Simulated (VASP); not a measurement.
```xyz
2
Lattice="0.0000 1.7804 1.7804 1.7804 0.0000 1.7804 1.7804 1.7804 0.0000" Properties=species:S:1:pos:R:3 pbc="T T T"
C      1.8971     1.6994     1.6723
C      2.5539     2.7515     2.7786
```

Method: PBE GGA, VASP's PBE PAW potentials (set 64) (plane waves; VASP 6.6.1). Settings: 400 eV cut-off, 16×16×16 Γ-centred mesh, Gaussian smearing of 0.010 eV, potentials C.

At this cut-off the stress carries a Pulay error, which pulls relaxed volumes low.

Q: Which forces act on the atoms, in eV/Å?

A: 
```csv
atom,Fx,Fy,Fz
C1,-12.261,12.774,12.292
C2,12.261,-12.774,-12.292
```

Q: Give the stress tensor in GPa (positive for a compressed cell).

A: 
```
 74.39  -54.69  -63.59
-54.69   78.13   53.37
-63.59   53.37   75.59
```
The pressure is its mean diagonal, 76.04 GPa.

The structure comes from a computed database's C entry; how it stands against other phases isn't given here. The cell was not relaxed at this level, atoms are displaced from their ideal sites.
